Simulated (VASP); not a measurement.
A 71-atom supercell of GaN (wurtzite) holds O on the N site with a neighbouring Ga vacancy in charge state -1. It is relaxed twice with PBE, with the total moment held at 1 and at 3 μB, and the energies are then computed with HSE06 at these fixed positions. The numbers are results of HSE06 screened hybrid, VASP's PBE PAW potentials (set 64) (plane waves; VASP), not measurements. Settings: PREC = Normal, LREAL = Auto, ISYM = 0, NELECT = 287.0, EDIFF = 1E-5, 400 eV cut-off, 1×1×1 Γ-centred mesh, Gaussian smearing of 0.050 eV, potentials Ga N O.

The cell is charged, with a uniform compensating background. The supercell is sampled at Γ alone, which is coarse: total energies, pressure and levels can be off, energies of defects by several tenths of an eV.

Q: Which spin state lies lower, and by how much?

A: The state with 1 μB lies lower, by 1.41 eV. The state with 3 μB has an electron raised into the conduction band, spread over the cell, so the difference is an excitation energy and not an exchange splitting within the defect's own levels.

The cell is a supercell with a defect, built from GaN (wurtzite). The cell's shape comes from a PBE relaxation.
